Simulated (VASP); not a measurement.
# BaGe3 in VASP: further runs

BaGe3 is run at these levels: PBEsol; tasks: single point.

All numbers are computed with VASP 6.6.1; they aren't measurements. Logs are shortened: lines on timing, memory, paths and dates and some standing lists are left out, and cuts for length are marked.

## (1) The cell of the first run

It takes space group Pm-3m (No. 221, cubic). Conventional cell: a = 4.572 Å, b = 4.572 Å, c = 4.572 Å, α = 90.00°, β = 90.00°, γ = 90.00°. Ba (site symmetry m-3m) has 12 Ge at 3.23 Å within 4.3 Å. Ge (site symmetry 4/mmm) has 4 Ba at 3.23 Å and 8 Ge at 3.23 Å within 4.3 Å.

## (2) Single point, PBEsol (23.90 Å³/atom)

The input, INCAR:

```
PREC = Accurate ; ENCUT = 520
EDIFF = 1E-6 ; ISMEAR = 0
SIGMA = 0.05 ; LREAL = False
LASPH = True ; NELM = 80
ALGO = Fast ; ISIF = 2
LWAVE = False ; LCHARG = False
GGA = PS ; NBANDS = 34
```

The input, KPOINTS:

```
Automatic mesh
0
Gamma
  8 8 8
```

The input, POSCAR:

```
BaGe3
1.0
    4.5724763828      0.0000000000      0.0000000000
    0.0000000000      4.5724763828      0.0000000000
    0.0000000000      0.0000000000      4.5724763828
Ba Ge
1 3
Direct
    0.0000000000      0.0000000000      0.0000000000
    0.0000000000      0.5000000000      0.5000000000
    0.5000000000      0.5000000000      0.0000000000
    0.5000000000      0.0000000000      0.5000000000
```

Potentials or basis: VASP PAW PBE potentials, release 64 (Ba_sv, Ge_d).

The run is started by

```console
$ cat potpaw_PBE.64/Ba_sv/POTCAR potpaw_PBE.64/Ge_d/POTCAR > POTCAR
$ mpirun -np 1 vasp_std > vasp.out
```

OUTCAR:

```text
PREC = Accurate
   ENCUT = 520
   EDIFF = 1E-6
   ISMEAR = 0
   LREAL = False
   LASPH = True
   NELM = 80
   ISIF = 2
   GGA = PS

 ion  position               nearest neighbor table
   1  0.000  0.000  0.000-   2 3.23   3 3.23   4 3.23   2 3.23   4 3.23   2 3.23   3 3.23   2 3.23
                             3 3.23   4 3.23   4 3.23   3 3.23
   2  0.000  0.500  0.500-   1 3.23   1 3.23   1 3.23   1 3.23
   3  0.500  0.500  0.000-   1 3.23   1 3.23   1 3.23   1 3.23
   4  0.500  0.000  0.500-   1 3.23   1 3.23   1 3.23   1 3.23

  LATTYP: Found a simple cubic cell.
 ALAT       =     4.5724763828

  Lattice vectors:

 A1 = (   4.5724763828,   0.0000000000,   0.0000000000)
 A2 = (   0.0000000000,   4.5724763828,   0.0000000000)
 A3 = (   0.0000000000,   0.0000000000,   4.5724763828)

Analysis of symmetry for initial positions (statically):
=====================================================================
 Subroutine PRICEL returns:
 Original cell was already a primitive cell.

 Routine SETGRP: Setting up the symmetry group for a
 simple cubic supercell.

 Subroutine GETGRP returns: Found 48 space group operations
 (whereof 48 operations were pure point group operations)
 out of a pool of 48 trial point group operations.

The static configuration has the point symmetry O_h .

Analysis of symmetry for dynamics (positions and initial velocities):
=====================================================================
 Subroutine PRICEL returns:
 Original cell was already a primitive cell.

 Routine SETGRP: Setting up the symmetry group for a
 simple cubic supercell.

 Subroutine GETGRP returns: Found 48 space group operations
 (whereof 48 operations were pure point group operations)
 out of a pool of 48 trial point group operations.

The dynamic configuration has the point symmetry O_h .

 Subroutine INISYM returns: Found 48 space group operations
 (whereof 48 operations are pure point group operations),
 and found     1 'primitive' translations

----------------------------------------------------------------------------------------

                                     Primitive cell

  volume of cell :      95.5992

  direct lattice vectors                    reciprocal lattice vectors
[... 89 lines left out ...]
   ENCUT  =  520.0 eV  38.22 Ry    6.18 a.u.   8.50  8.50  8.50*2*pi/ulx,y,z
   NELM   =     80;   NELMIN=  2; NELMDL= -5     # of ELM steps
   EDIFF  = 0.1E-05   stopping-criterion for ELM
   LREAL  =      F    real-space projection
   EDIFFG = 0.1E-04   stopping-criterion for IOM
   NSW    =      0    number of steps for IOM
   IBRION =     -1    ionic relax: 0-MD 1-quasi-New 2-CG
   NFREE  =      0    steps in history (QN), initial steepest desc. (CG)
   ISIF   =      2    stress and relaxation
   ISYM   =      2    0-nonsym 1-usesym 2-fastsym
   POTIM  = 0.5000    time-step for ionic-motion
   TEBEG  =    0.0;   TEEND  =   0.0 temperature during run
   PSTRESS=    0.0 pullay stress
   NELECT =      52.0000    total number of electrons
   NUPDOWN=      -1.0000    fix difference up-down
   EMIN   =  10.00;   EMAX   =-10.00  energy-range for DOS
   EFERMI =   0.00;   METHOD = LEGACY
   ISMEAR =     0;   SIGMA  =   0.05  broadening in eV -4-tet -1-fermi 0-gaus
   EFERMI_NEDOS =   21; number of points for ismear=-14 and -15
   IALGO  =     68    algorithm
   IMIX   =      4    mixing-type and parameters
     AMIX     =   0.40;   BMIX     =  1.00
     AMIX_MAG =   1.60;   BMIX_MAG =  1.00
  volume/ion in A,a.u.               =      23.90       161.28
  Fermi-wavevector in a.u.,A,eV,Ry     =   1.336363  2.525360 24.298187  1.785866
  Thomas-Fermi vector in A             =   2.464996
   LORBIT       =      0    0 simple, 1 ext, 2 COOP (PROOUT), +10 PAW based schemes
   GGA     = PS    functional components
   LHFCALC =     F    Hartree Fock is set to
   AEXX    =    0.0000 exact exchange contribution
   IVDW    =     0    specifies the selected vdW correction
   LEPSILON=     F    determine dielectric tensor
   LRPA    =     F    only Hartree local field effects (RPA)
 non-spin polarized calculation
 RMM-DIIS sequential band-by-band and
 Gauss-broadening in eV      SIGMA  =   0.05
  energy-cutoff  :      520.00
  volume of cell :       95.60
 maximum number of plane-waves:      2612
 NGX is ok and might be reduce to    36
   NGX = 17   NGY = 17   NGZ = 17

 number of electron      51.9999973 magnetization

 Free energy of the ion-electron system (eV)
  ---------------------------------------------------
  ext. energy  EPLUGINS =         0.00000000
  ---------------------------------------------------
  free energy    TOTEN  =       -17.32661500 eV

  energy without entropy =      -17.32572837  energy(sigma->0) =      -17.32617168

 E-fermi :   4.6144     XC(G=0): -10.5818

 val. band max:        4.5051997654   @ k =   0.2500   0.2500   0.0000
 cond. band min:       4.6263011071   @ k =   0.1250   0.1250   0.1250
 fundamental gap:      0.1211013416
 Fermi energy:         4.6144083355

 k-point     1 :       0.0000    0.0000    0.0000
  band No.  band energies     occupation
      1     -22.1084      2.00000
      2     -19.7867      2.00000
      3     -19.7867      2.00000
      4     -19.7867      2.00000
      5     -19.7861      2.00000
      6     -19.7531      2.00000
[... 877 lines left out ...]
     33      10.5107      0.00000
     34      11.4447      0.00000

 [... further k-points ...]

------------------------ aborting loop because EDIFF is reached ----------------------------------------

  FORCE on cell =-STRESS in cart. coord.  units (eV):
  Direction    XX          YY          ZZ          XY          YZ          ZX
  --------------------------------------------------------------------------------------
  -------------------------------------------------------------------------------------
  Total       -0.1657414     -0.1657414     -0.1657414     -0.0000000     -0.0000000      0.0000000
  in kB       -2.7777118     -2.7777118     -2.7777118     -0.0000000     -0.0000000      0.0000000
  external PRESSURE =      -2.7777118 kB  Pullay stress =       0.0000000 kB

 VOLUME and BASIS-vectors are now :
 -----------------------------------------------------------------------------
  energy-cutoff  :      520.00
  volume of cell :       95.60
      direct lattice vectors                 reciprocal lattice vectors
     4.572476383  0.000000000  0.000000000     0.218699872  0.000000000  0.000000000
     0.000000000  4.572476383  0.000000000     0.000000000  0.218699872  0.000000000
     0.000000000  0.000000000  4.572476383     0.000000000  0.000000000  0.218699872

 POSITION                                       TOTAL-FORCE (eV/Angst)
 -----------------------------------------------------------------------------------
      0.00000      0.00000      0.00000         0.000000      0.000000      0.000000
      0.00000      2.28624      2.28624         0.000000      0.000000      0.000000
      2.28624      2.28624      0.00000         0.000000      0.000000      0.000000
      2.28624      0.00000      2.28624         0.000000      0.000000      0.000000
 -----------------------------------------------------------------------------------
    total drift:                                0.000000      0.000000      0.000000

  FREE ENERGIE OF THE ION-ELECTRON SYSTEM (eV)
  ---------------------------------------------------
  free  energy   TOTEN  =       -17.3266149952 eV

  energy  without entropy=      -17.3257283707  energy(sigma->0) =      -17.32617168
```

OSZICAR:

```text
N       E                     dE             d eps       ncg     rms          rms(c)
DAV:   1     0.494242461881E+03    0.49424E+03   -0.25363E+04  2730   0.371E+03
DAV:   2     0.693660369522E+02   -0.42488E+03   -0.40990E+03  2388   0.782E+02
DAV:   3    -0.127664293344E+02   -0.82132E+02   -0.80806E+02  2774   0.202E+02
[... 15 lines left out ...]
RMM:  19    -0.173266106419E+02   -0.20596E-05   -0.23807E-05  2316   0.136E-02    0.518E-03
RMM:  20    -0.173266120925E+02   -0.14506E-05   -0.15378E-05  2159   0.943E-03    0.574E-03
RMM:  21    -0.173266133786E+02   -0.12861E-05   -0.14196E-05  2228   0.995E-03    0.457E-03
RMM:  22    -0.173266142906E+02   -0.91203E-06   -0.10507E-05  1883   0.812E-03    0.476E-03
RMM:  23    -0.173266149952E+02   -0.70460E-06   -0.82602E-06  1811   0.706E-03
   1 F= -.17326615E+02 E0= -.17326172E+02  d E =-.886625E-03
```

Run time: 2.9 min. Hardware: 1 thread of Oxide Virtual Turin-like, shared host; peak memory 0.23 GiB.

What came out:

| Quantity | Value |
| --- | --- |
| Free energy | -17.3266 eV |
| Pressure | -0.3 GPa |
| Band gap on the k mesh | zero (bands 26 and 27 overlap by 1.98 eV) |

Levels at points of the mesh, in eV from the Fermi level:
```
           k point  band 22  band 23  band 24  band 25  band 26  band 27  band 28  band 29  band 30  band 31
(0.00, 0.00, 0.00)    -6.17    -1.81    -1.81    -1.81     1.75     1.75     1.75     2.99     2.99     3.33
(0.50, 0.00, 0.00)    -5.70    -2.21    -2.21    -1.43     0.63     0.67     0.67     1.09     3.28     3.28
(0.50, 0.50, 0.00)    -7.04    -3.48    -0.96    -0.96    -0.86     0.18     1.18     1.18     3.57     4.74
(0.50, 0.50, 0.50)    -7.80    -4.28    -1.48    -1.48    -1.48     4.79     4.98     4.98     4.98     5.60
```

Caveat: the PAW data sets were made with another functional, which shifts forces and pressure a little; spin-orbit coupling is left out, which moves the levels of the heavy elements.

## (3) Single point, PBEsol (24.37 Å³/atom)

This run uses another cell than the first one, of 24.37 Å³/atom.

The input, INCAR:

```
SYSTEM = BaGe3
PREC     = Accurate       ! precision mode
ENCUT    = 520            ! plane-wave cutoff, eV
EDIFF    = 1E-6           ! SCF threshold, eV
ISMEAR   = 0              ! smearing method
SIGMA    = 0.05           ! smearing width, eV
LREAL    = .False.        ! projectors in reciprocal space
LASPH    = .True.         ! aspherical terms in the spheres
NELM     = 100            ! most SCF steps
ALGO     = Fast           ! electronic algorithm
ISIF     = 2              ! what is computed and relaxed
LWAVE    = .False.        ! write WAVECAR
LCHARG   = .False.        ! write CHGCAR
GGA      = PS             ! functional
NBANDS   = 34             ! bands
```

The input, KPOINTS:

```
Automatic mesh
0
Gamma
  8 8 8
  0 0 0
```

The input, POSCAR:

```
BaGe3
1.0
    4.6021686199      0.0000000000      0.0000000000
    0.0000000000      4.6021686199      0.0000000000
    0.0000000000      0.0000000000      4.6021686199
Ba Ge
1 3
Direct
    0.0000000000      0.0000000000      0.0000000000
    0.0000000000      0.5000000000      0.5000000000
    0.5000000000      0.5000000000      0.0000000000
    0.5000000000      0.0000000000      0.5000000000
```

Potentials or basis: VASP PAW PBE potentials, release 64 (Ba_sv, Ge_d).

The run is started by

```console
$ cat potpaw_PBE.64/Ba_sv/POTCAR potpaw_PBE.64/Ge_d/POTCAR > POTCAR
$ mpirun -np 1 vasp_std > vasp.out
```

Run time: 3.6 min. Hardware: 1 thread of Oxide Virtual Turin-like, shared host; peak memory 0.24 GiB.

Results (log left out):

| Item | Value |
| --- | --- |
| Free energy | -17.3167 eV |
| Pressure | -1.3 GPa |
| Band gap on the k mesh | zero (bands 26 and 27 overlap by 1.93 eV) |

Levels at points of the mesh, in eV from the Fermi level:
| k point | band 22 | band 23 | band 24 | band 25 | band 26 | band 27 | band 28 | band 29 | band 30 | band 31 |
| --- | --- | --- | --- | --- | --- | --- | --- | --- | --- | --- |
| (0.00, 0.00, 0.00) | -6.19 | -1.80 | -1.80 | -1.80 | 1.72 | 1.72 | 1.72 | 2.95 | 2.95 | 3.32 |
| (0.50, 0.00, 0.00) | -5.75 | -2.16 | -2.16 | -1.38 | 0.55 | 0.64 | 0.64 | 1.06 | 3.22 | 3.22 |
| (0.50, 0.50, 0.00) | -7.07 | -3.43 | -0.93 | -0.93 | -0.87 | 0.19 | 1.12 | 1.12 | 3.51 | 4.68 |
| (0.50, 0.50, 0.50) | -7.77 | -4.19 | -1.50 | -1.50 | -1.50 | 4.69 | 4.87 | 4.87 | 4.87 | 5.41 |

Caveat: the PAW data sets were made with another functional, which shifts forces and pressure a little; spin-orbit coupling is left out, which moves the levels of the heavy elements.

## (4) Single point, PBEsol (22.49 Å³/atom)

This run uses another cell than the first one, of 22.49 Å³/atom.

The input, INCAR:

```
SYSTEM = BaGe3
ALGO = Normal
EDIFF = 1E-7
ENCUT = 520
GGA = PS
ISIF = 2
ISMEAR = 0
LASPH = .TRUE.
LCHARG = .TRUE.
LELF = .TRUE.
LREAL = .FALSE.
LVHAR = .TRUE.
LWAVE = .FALSE.
NBANDS = 34
NELM = 60
PREC = Accurate
SIGMA = 0.05
```

The input, KPOINTS:

```
k-points
0
G
  8 8 8
  0 0 0
```

The input, POSCAR:

```
BaGe3
1.0
    4.4810022098      0.0000000000      0.0000000000
    0.0000000000      4.4810022098      0.0000000000
    0.0000000000      0.0000000000      4.4810022098
Ba Ge
1 3
Direct
    0.0000000000      0.0000000000      0.0000000000
    0.0000000000      0.5000000000      0.5000000000
    0.5000000000      0.5000000000      0.0000000000
    0.5000000000      0.0000000000      0.5000000000
```

The run is started by

```console
$ cat potpaw_PBE.64/Ba_sv/POTCAR potpaw_PBE.64/Ge_d/POTCAR > POTCAR
$ mpirun -np 1 vasp_std > vasp.out
```

It took 1.7 min on 1 thread of Oxide Virtual Turin-like, shared host; peak memory 0.22 GiB.

Results (log left out):

```yaml
Free_energy: -17.2774 eV
Pressure: 3.3 GPa
Band_gap_on_the_k_mesh: zero (bands 26 and 27 overlap by 2.11 eV)
```

Levels at points of the mesh, in eV from the Fermi level:
| k point | band 22 | band 23 | band 24 | band 25 | band 26 | band 27 | band 28 | band 29 | band 30 | band 31 |
| --- | --- | --- | --- | --- | --- | --- | --- | --- | --- | --- |
| (0.00, 0.00, 0.00) | -6.13 | -1.87 | -1.87 | -1.87 | 1.84 | 1.84 | 1.84 | 3.14 | 3.14 | 3.36 |
| (0.50, 0.00, 0.00) | -5.57 | -2.38 | -2.38 | -1.59 | 0.75 | 0.75 | 0.88 | 1.18 | 3.45 | 3.45 |
| (0.50, 0.50, 0.00) | -6.95 | -3.65 | -1.06 | -1.06 | -0.83 | 0.13 | 1.36 | 1.36 | 3.75 | 4.91 |
| (0.50, 0.50, 0.50) | -7.91 | -4.57 | -1.39 | -1.39 | -1.39 | 5.13 | 5.32 | 5.32 | 5.32 | 5.80 |

Caveat: the cell stands under pressure; the PAW data sets were made with another functional, which shifts forces and pressure a little; spin-orbit coupling is left out, which moves the levels of the heavy elements.

(Continued in part 2 of 2.)

The gap in the log of VASP goes by the Fermi energy; the results here count the filled bands.